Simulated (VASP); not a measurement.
# C in VASP: how settings move the PBEsol relaxation, part 2 of 3

VASP 6.6.1, plane waves, PAW; reference level PBEsol. Earlier steps stand in the parts before.

### Step 5. Variant 3

File INCAR:

```
ENCUT = 600.000000
SIGMA = 0.020000
EDIFF = 1.00e-07
EDIFFG = -5.00e-03
GGA = PS
PREC = Accurate
IBRION = 2
ISIF = 3
ISMEAR = -1
NELM = 120
NSW = 40
LASPH = .TRUE.
LCHARG = .FALSE.
LWAVE = .FALSE.
LREAL = .FALSE.
NBANDS = 6
NELECT = 7.9
```

File KPOINTS:

```
KPOINTS created by Atomic Simulation Environment
0
Gamma
12 12 12
0 0 0
```

File POSCAR:

```
C
 1.0000000000000000
     0.0000000000000000    1.7857704565123391    1.7857704565123391
     1.7857704565123391    0.0000000000000000    1.7857704565123391
     1.7857704565123391    1.7857704565123391    0.0000000000000000
 C
   2
Cartesian
  0.0000000000000000 -0.0000000000000000 -0.0000000000000000
  0.8928852282561696  0.8928852282561696  0.8928852282561696
```

Started as:

```sh
$ mpirun -np 1 vasp_std
```

Printed to the terminal (iteration lines stand in OSZICAR):

```text
POSCAR found type information on POSCAR C
 POSCAR found :  1 types and       2 ions
 -----------------------------------------------------------------------------
|                                                                             |
|                                                                             |
|     You enforced a specific xc type in the INCAR file but a different       |
|     I HOPE YOU KNOW WHAT YOU ARE DOING!                                     |
|                                                                             |
 -----------------------------------------------------------------------------

 LDA part: xc-table for (Slater+PW92), standard interpolation
 POSCAR, INCAR and KPOINTS ok, starting setup
 FFT: planning ... GRIDC
 FFT: planning ... GRID_SOFT
 FFT: planning ... GRID
 WAVECAR not read
 entering main loop
 the old and the new charge density differ
    0.529E+00
 curvature:   0.00 expect dE= 0.000E+00 dE for cont linesearch  0.000E+00
 search vector abs. value=  0.241E+00
 bond charge predicted
 trial-energy change:    0.046165  1 .order    0.056147   -0.241065    0.353358
 bond charge predicted
 curvature:  -0.20 expect dE=-0.180E-04 dE for cont linesearch -0.180E-04
 ZBRENT: interpolating
 opt :   0.4388  next Energy=   -20.202055 (dE=-0.542E-01)
 bond charge predicted
 curvature:  -0.19 expect dE=-0.131E-06 dE for cont linesearch -0.131E-06
 search vector abs. value=  0.681E-06
 reached required accuracy - stopping structural energy minimisation
```

OSZICAR:

```text
N       E                     dE             d eps       ncg     rms          rms(c)
DAV:   1     0.122451451773E+02    0.12245E+02   -0.46995E+03   882   0.128E+03
DAV:   2    -0.202609251797E+02   -0.32506E+02   -0.30315E+02  1236   0.173E+02
DAV:   3    -0.206662888230E+02   -0.40536E+00   -0.40464E+00  1032   0.263E+01
DAV:   4    -0.206686565711E+02   -0.23677E-02   -0.23568E-02  1464   0.149E+00
DAV:   5    -0.206686574750E+02   -0.90382E-06   -0.90393E-06  1038   0.221E-02    0.529E+00
DAV:   6    -0.202945463758E+02    0.37411E+00   -0.27165E-01   894   0.542E+00    0.316E+00
DAV:   7    -0.201478089719E+02    0.14674E+00   -0.36365E-01  1002   0.627E+00    0.615E-01
DAV:   8    -0.201478251389E+02   -0.16167E-04   -0.35925E-03  1242   0.757E-01    0.325E-02
DAV:   9    -0.201478218946E+02    0.32443E-05   -0.81415E-05  1188   0.930E-02    0.220E-02
DAV:  10    -0.201478276276E+02   -0.57329E-05   -0.49272E-06  1236   0.313E-02    0.305E-03
DAV:  11    -0.201478275660E+02    0.61600E-07   -0.18245E-08  1170   0.159E-03
   1 F= -.20147828E+02 E0= -.20147531E+02  d E =-.201478E+02
       N       E                     dE             d eps       ncg     rms          rms(c)
DAV:   1    -0.201857228613E+02   -0.37895E-01   -0.57271E+00   996   0.346E+01    0.227E+00
DAV:   2    -0.201258548135E+02    0.59868E-01   -0.53791E-02  1182   0.306E+00    0.114E+00
DAV:   3    -0.201017946512E+02    0.24060E-01   -0.49825E-02   984   0.240E+00    0.211E-01
DAV:   4    -0.201016691035E+02    0.12555E-03   -0.22923E-04  1182   0.228E-01    0.170E-02
DAV:   5    -0.201016633151E+02    0.57884E-05   -0.15589E-05  1050   0.424E-02    0.632E-03
DAV:   6    -0.201016626763E+02    0.63879E-06   -0.14629E-07  1278   0.657E-03    0.894E-04
DAV:   7    -0.201016626203E+02    0.56053E-07   -0.78433E-10   714   0.540E-04
   2 F= -.20101663E+02 E0= -.20101437E+02  d E =0.461649E-01
       N       E                     dE             d eps       ncg     rms          rms(c)
DAV:   1    -0.202285988525E+02   -0.12694E+00   -0.17509E+00   912   0.183E+01    0.122E+00
DAV:   2    -0.202097374058E+02    0.18861E-01   -0.18031E-02  1308   0.174E+00    0.648E-01
DAV:   3    -0.202020857928E+02    0.76516E-02   -0.16304E-02   906   0.135E+00    0.995E-02
DAV:   4    -0.202020746532E+02    0.11140E-04   -0.72241E-05  1206   0.128E-01    0.830E-02
DAV:   5    -0.202020382253E+02    0.36428E-04   -0.90027E-06  1008   0.531E-02    0.352E-03
DAV:   6    -0.202020379671E+02    0.25816E-06   -0.62056E-08  1038   0.419E-03    0.216E-03
DAV:   7    -0.202020377986E+02    0.16847E-06   -0.39958E-08   558   0.322E-03    0.361E-04
DAV:   8    -0.202020377925E+02    0.61775E-08   -0.10839E-09   516   0.513E-04
   3 F= -.20202038E+02 E0= -.20201735E+02  d E =-.542102E-01
       N       E                     dE             d eps       ncg     rms          rms(c)
DAV:   1    -0.202020624264E+02   -0.24628E-04   -0.40440E-04   930   0.281E-01    0.185E-02
DAV:   2    -0.202020581715E+02    0.42549E-05   -0.40903E-06  1260   0.263E-02    0.960E-03
DAV:   3    -0.202020566295E+02    0.15420E-05   -0.37222E-06   924   0.204E-02    0.158E-03
DAV:   4    -0.202020566476E+02   -0.18036E-07   -0.14808E-08   654   0.189E-03
   4 F= -.20202057E+02 E0= -.20201754E+02  d E =-.542291E-01
```

Parts of OUTCAR:

```text
k-points           NKPTS =     72   k-points in BZ     NKDIM =     72   number of bands    NBANDS=      6

   NELECT =       7.9000    total number of electrons

   dimension x,y,z NGX =    20 NGY =   20 NGZ =   20
   dimension x,y,z NGXF=    40 NGYF=   40 NGZF=   40

  energy-cutoff  :      600.00
  volume of cell :       10.74
      direct lattice vectors                 reciprocal lattice vectors
    -0.000000000  1.751268306  1.751268306    -0.285507365  0.285507365  0.285507365
     1.751268306 -0.000000000  1.751268306     0.285507365 -0.285507365  0.285507365
     1.751268306  1.751268306  0.000000000     0.285507365  0.285507365 -0.285507365

 k-points in reciprocal lattice and weights: KPOINTS created by Atomic Simulation Env
   0.00000000  0.00000000  0.00000000       0.001
   0.08333333  0.00000000  0.00000000       0.005
   0.16666667  0.00000000  0.00000000       0.005
   0.25000000  0.00000000  0.00000000       0.005
   0.33333333  0.00000000  0.00000000       0.005
   0.41666667  0.00000000  0.00000000       0.005
   0.50000000  0.00000000  0.00000000       0.002
   0.08333333  0.08333333  0.00000000       0.003
[... 64 more k-points ...]

 E-fermi :   9.4638

 k-point     1 :       0.0000    0.0000    0.0000
  band No.  band energies     occupation
      1     -11.7461      2.00000
      2      10.4521      0.00000
      3      10.4521      0.00000
      4      10.4521      0.00000
      5      16.1825      0.00000
      6      16.1825      0.00000

 k-point     2 :       0.0833    0.0000    0.0000
  band No.  band energies     occupation
      1     -11.5467      2.00000
      2       9.1720      2.00000
      3      10.1089      0.00000
      4      10.1089      0.00000
      5      16.6314      0.00000
      6      16.6314      0.00000

 k-point     3 :       0.1667    0.0000    0.0000
  band No.  band energies     occupation
      1     -10.9500      2.00000
      2       6.5435      2.00000
      3       9.3691      1.98264
      4       9.3691      1.98264
      5      17.5990      0.00000
      6      17.5990      0.00000

 k-point     4 :       0.2500    0.0000    0.0000
  band No.  band energies     occupation
      1      -9.9641      2.00000
      2       3.6012      2.00000
      3       8.6106      2.00000
      4       8.6106      2.00000
      5      18.4846      0.00000
      6      18.4846      0.00000

 k-point     5 :       0.3333    0.0000    0.0000
  band No.  band energies     occupation
      1      -8.6069      2.00000
      2       0.7127      2.00000
      3       8.0109      2.00000
      4       8.0109      2.00000
      5      18.9655      0.00000
      6      18.9655      0.00000

 k-point     6 :       0.4167    0.0000    0.0000
  band No.  band energies     occupation
      1      -6.9415      2.00000
      2      -1.9152      2.00000
      3       7.6359      2.00000
      4       7.6359      2.00000
      5      19.1034      0.00000
      6      19.1034      0.00000

[... the tables of k-points 7 to 72 left out ...]

  Total        0.0030675      0.0030675      0.0030675     -0.0000000     -0.0000000      0.0000000
  in kB        0.4575180      0.4575180      0.4575180     -0.0000000     -0.0000000      0.0000000
  external PRESSURE =       0.4575180 kB  Pullay stress =       0.0000000 kB

 POSITION                                       TOTAL-FORCE (eV/Angst)
 -----------------------------------------------------------------------------------
      0.00000      0.00000      0.00000         0.000000      0.000000      0.000000
      0.87563      0.87563      0.87563        -0.000000     -0.000000     -0.000000
 -----------------------------------------------------------------------------------
    total drift:                                0.000000      0.000000      0.000000

  FREE ENERGIE OF THE ION-ELECTRON SYSTEM (eV)
  ---------------------------------------------------
  free  energy   TOTEN  =       -20.2020566476 eV

  energy  without entropy=      -20.2014516460  energy(sigma->0) =      -20.20175415
```

CONTCAR

```
C
   1.00000000000000
    -0.0000000000000000    1.7512683061799907    1.7512683061799907
     1.7512683061799907   -0.0000000000000000    1.7512683061799907
     1.7512683061799907    1.7512683061799907    0.0000000000000000
  C
     2
Direct
     0.0000000000000000    0.0000000000000000    0.0000000000000000
     0.2500000000000000    0.2500000000000000    0.2500000000000000

  0.00000000E+00  0.00000000E+00  0.00000000E+00
  0.00000000E+00  0.00000000E+00  0.00000000E+00
```

It took 13 s on 1 MPI rank of Intel Xeon Platinum 8488C, shared host; peak memory 0.12 GiB.

Ionic steps:

```tsv
step	energy change (meV/atom)	largest force (eV/Å)	pressure (GPa)	volume (Å³/atom)
1	0.0	0.0000	-25.67	5.695
2	23.1	0.0000	43.08	4.975
3	-27.1	0.0000	-0.52	5.377
4	-27.1	0.0000	0.05	5.371
```

Changed: NBANDS = 6, NELECT = 7.9. VASP runs to the end. Its total energy is on another scale than the reference's; the final volume goes from 5.62 to 5.37 Å³/atom. The pressure of a charged cell depends on the background and is no physical response. The cell is charged, with a uniform background to balance it.

(Part 2 of 3 ends here.)
